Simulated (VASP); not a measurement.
OSZICAR of a VASP run on EuO (rock salt):

OSZICAR:
```
       N       E                     dE             d eps       ncg     rms          rms(c)
DAV:   1     0.112749344986E+03    0.11275E+03   -0.66901E+03   654   0.130E+03
DAV:   2     0.463239743383E+01   -0.10812E+03   -0.10140E+03   925   0.352E+02
DAV:   3    -0.804910532996E+01   -0.12682E+02   -0.12407E+02   995   0.112E+02
DAV:   4    -0.833196308098E+01   -0.28286E+00   -0.28175E+00  1077   0.158E+01
DAV:   5    -0.833345269960E+01   -0.14896E-02   -0.14892E-02   942   0.995E-01    0.151E+01
DAV:   6    -0.176448912057E+01    0.65690E+01   -0.19766E+01  1000   0.389E+01    0.151E+01
DAV:   7    -0.348303660844E+01   -0.17185E+01   -0.20710E+00   876   0.138E+01    0.774E+00
DAV:   8    -0.455847648885E+01   -0.10754E+01   -0.57892E-01   907   0.112E+01    0.981E-01
DAV:   9    -0.345380764098E+01    0.11047E+01   -0.39758E-01   946   0.880E+00    0.421E-01
DAV:  10    -0.349866024619E+01   -0.44853E-01   -0.57396E-02   686   0.340E+00    0.308E-01
DAV:  11    -0.347684547315E+01    0.21815E-01   -0.31244E-02   680   0.238E+00    0.104E-01
DAV:  12    -0.349793318535E+01   -0.21088E-01   -0.26930E-02   665   0.243E+00    0.550E-02
DAV:  13    -0.350145927693E+01   -0.35261E-02   -0.12590E-03   946   0.523E-01    0.443E-02
DAV:  14    -0.350310529945E+01   -0.16460E-02   -0.71818E-04   736   0.372E-01    0.235E-02
DAV:  15    -0.350318359953E+01   -0.78300E-04   -0.12329E-04   698   0.166E-01    0.966E-03
DAV:  16    -0.350314134892E+01    0.42251E-04   -0.22642E-05   970   0.642E-02    0.409E-03
DAV:  17    -0.350317130327E+01   -0.29954E-04   -0.22142E-05   683   0.684E-02    0.166E-03
DAV:  18    -0.350317952515E+01   -0.82219E-05   -0.26243E-06   817   0.247E-02    0.124E-03
DAV:  19    -0.350317793481E+01    0.15903E-05   -0.18940E-07   388   0.659E-03    0.118E-03
DAV:  20    -0.350317786881E+01    0.65993E-07   -0.33751E-08   373   0.415E-03
   1 F= -.35031779E+01 E0= -.35031779E+01  d E =-.350318E+01
       N       E                     dE             d eps       ncg     rms          rms(c)
DAV:   1    -0.791722075077E+01   -0.44140E+01   -0.70689E+01   859   0.931E+01    0.219E+01
DAV:   2    -0.453001128146E+01    0.33872E+01   -0.17332E+01   918   0.355E+01    0.355E+00
DAV:   3    -0.372704151902E+01    0.80297E+00   -0.11375E+00   848   0.149E+01    0.249E+00
DAV:   4    -0.381879739695E+01   -0.91756E-01   -0.10074E+00  1007   0.119E+01    0.354E+00
DAV:   5    -0.342689110222E+01    0.39191E+00   -0.98866E-01   823   0.118E+01    0.971E-01
DAV:   6    -0.363426587706E+01   -0.20737E+00   -0.29652E-01   704   0.825E+00    0.734E-01
DAV:   7    -0.366234123175E+01   -0.28075E-01   -0.40511E-02   711   0.282E+00    0.357E-01
DAV:   8    -0.366508050225E+01   -0.27393E-02   -0.44322E-03   844   0.907E-01    0.204E-01
DAV:   9    -0.366512546993E+01   -0.44968E-04   -0.17419E-04   743   0.165E-01    0.159E-01
DAV:  10    -0.366514260511E+01   -0.17135E-04   -0.55988E-04   982   0.314E-01    0.385E-02
DAV:  11    -0.366515442355E+01   -0.11818E-04   -0.55001E-05   958   0.995E-02    0.215E-02
DAV:  12    -0.366515181997E+01    0.26036E-05   -0.14652E-06   541   0.214E-02    0.167E-02
DAV:  13    -0.366514566069E+01    0.61593E-05   -0.91653E-07   441   0.190E-02    0.851E-03
DAV:  14    -0.366514289396E+01    0.27667E-05   -0.48973E-07   337   0.145E-02    0.466E-03
DAV:  15    -0.366514399051E+01   -0.10966E-05   -0.24810E-07   328   0.113E-02    0.314E-03
DAV:  16    -0.366514286444E+01    0.11261E-05   -0.47707E-07   328   0.133E-02    0.127E-03
DAV:  17    -0.366514305275E+01   -0.18832E-06   -0.25462E-07   328   0.971E-03
   2 F= -.36651431E+01 E0= -.36651431E+01  d E =-.161965E+00
       N       E                     dE             d eps       ncg     rms          rms(c)
DAV:   1    -0.393021868787E+01   -0.26508E+00   -0.60810E+00   934   0.263E+01    0.660E+00
DAV:   2    -0.374172233474E+01    0.18850E+00   -0.16062E+00   947   0.115E+01    0.137E+00
DAV:   3    -0.372371729023E+01    0.18005E-01   -0.69967E-02   953   0.431E+00    0.101E+00
DAV:   4    -0.368461505499E+01    0.39102E-01   -0.10611E-01   985   0.463E+00    0.954E-01
DAV:   5    -0.371275402496E+01   -0.28139E-01   -0.16973E-01   873   0.517E+00    0.553E-01
DAV:   6    -0.371470271999E+01   -0.19487E-02   -0.11328E-02   833   0.146E+00    0.307E-01
DAV:   7    -0.371169110197E+01    0.30116E-02   -0.50047E-03   775   0.659E-01    0.504E-02
DAV:   8    -0.371445957592E+01   -0.27685E-02   -0.12631E-03   654   0.545E-01    0.246E-02
DAV:   9    -0.371455933150E+01   -0.99756E-04   -0.14040E-04   791   0.148E-01    0.527E-03
DAV:  10    -0.371457045674E+01   -0.11125E-04   -0.52922E-06   896   0.264E-02    0.434E-03
DAV:  11    -0.371457652323E+01   -0.60665E-05   -0.14372E-05   947   0.353E-02    0.135E-02
DAV:  12    -0.371457227181E+01    0.42514E-05   -0.14012E-05   876   0.443E-02    0.216E-03
DAV:  13    -0.371457637417E+01   -0.41024E-05   -0.80264E-07   508   0.127E-02    0.155E-03
DAV:  14    -0.371457601624E+01    0.35792E-06   -0.10286E-07   328   0.539E-03
   3 F= -.37145760E+01 E0= -.37145760E+01  d E =-.211398E+00
       N       E                     dE             d eps       ncg     rms          rms(c)
DAV:   1    -0.371506015288E+01   -0.48378E-03   -0.13299E-02   919   0.125E+00    0.302E-01
DAV:   2    -0.371462416999E+01    0.43598E-03   -0.35543E-03   953   0.530E-01    0.561E-02
DAV:   3    -0.371453920661E+01    0.84963E-04   -0.15862E-04   956   0.197E-01    0.406E-02
DAV:   4    -0.371454534440E+01   -0.61378E-05   -0.24211E-04  1013   0.202E-01    0.497E-02
DAV:   5    -0.371443125047E+01    0.11409E-03   -0.40332E-04   867   0.255E-01    0.248E-02
DAV:   6    -0.371453186563E+01   -0.10062E-03   -0.36589E-05   674   0.923E-02    0.172E-02
DAV:   7    -0.371453731859E+01   -0.54530E-05   -0.28355E-05   922   0.581E-02    0.142E-03
DAV:   8    -0.371453514103E+01    0.21776E-05   -0.46025E-07   322   0.104E-02    0.101E-03
DAV:   9    -0.371453457254E+01    0.56849E-06   -0.50256E-08   319   0.484E-03
   4 F= -.37145346E+01 E0= -.37145346E+01  d E =-.211357E+00
       N       E                     dE             d eps       ncg     rms          rms(c)
DAV:   1    -0.371526535295E+01   -0.73021E-03   -0.16756E-02   919   0.140E+00    0.337E-01
DAV:   2    -0.371469452105E+01    0.57083E-03   -0.44391E-03   958   0.593E-01    0.637E-02
DAV:   3    -0.371460036823E+01    0.94153E-04   -0.19665E-04   956   0.220E-01    0.462E-02
DAV:   4    -0.371452648171E+01    0.73887E-04   -0.30270E-04  1018   0.228E-01    0.551E-02
DAV:   5    -0.371449272488E+01    0.33757E-04   -0.50814E-04   875   0.285E-01    0.284E-02
DAV:   6    -0.371455971784E+01   -0.66993E-04   -0.43884E-05   662   0.100E-01    0.192E-02
DAV:   7    -0.371456061898E+01   -0.90114E-06   -0.33599E-05   922   0.613E-02    0.159E-03
DAV:   8    -0.371456341677E+01   -0.27978E-05   -0.64454E-07   359   0.129E-02    0.113E-03
DAV:   9    -0.371456409375E+01   -0.67698E-06   -0.75306E-08   319   0.578E-03
   5 F= -.37145641E+01 E0= -.37145641E+01  d E =-.295212E-04
       N       E                     dE             d eps       ncg     rms          rms(c)
DAV:   1    -0.371465709595E+01   -0.93679E-04   -0.23121E-03   922   0.536E-01    0.124E-01
DAV:   2    -0.371458811640E+01    0.68980E-04   -0.59154E-04   956   0.216E-01    0.235E-02
DAV:   3    -0.371457322230E+01    0.14894E-04   -0.26666E-05   961   0.811E-02    0.170E-02
DAV:   4    -0.371458174397E+01   -0.85217E-05   -0.40341E-05  1013   0.826E-02    0.203E-02
DAV:   5    -0.371455406442E+01    0.27680E-04   -0.67432E-05   867   0.104E-01    0.103E-02
DAV:   6    -0.371457562946E+01   -0.21565E-04   -0.65314E-06   679   0.389E-02    0.689E-03
DAV:   7    -0.371457659577E+01   -0.96631E-06   -0.43482E-06   678   0.221E-02
   6 F= -.37145766E+01 E0= -.37145766E+01  d E =-.420232E-04
```

Which electronic solver shows in the log?

It is blocked Davidson (ALGO = Normal, or the opening steps of other solvers). The INCAR had ALGO = Normal.

Can the final energy be trusted as converged?

Self-consistency was reached. It stopped with EDIFF = 1E-6, NELM = 100, NSW = 60 and EDIFFG = -0.01 after 6 ionic steps (MS2 meta-GGA, plane waves, VASP's PBE PAW potentials (set 64)). The 4f electrons are frozen in the core of the lanthanide potential, so 4f levels, which can set the real gap, and their magnetism are missing. Energy and stress use the plane-wave basis of the starting cell.

The compound is EuO in the rock salt structure. This run relaxes it. Symmetry was kept, so distortions that lower it aren't found.
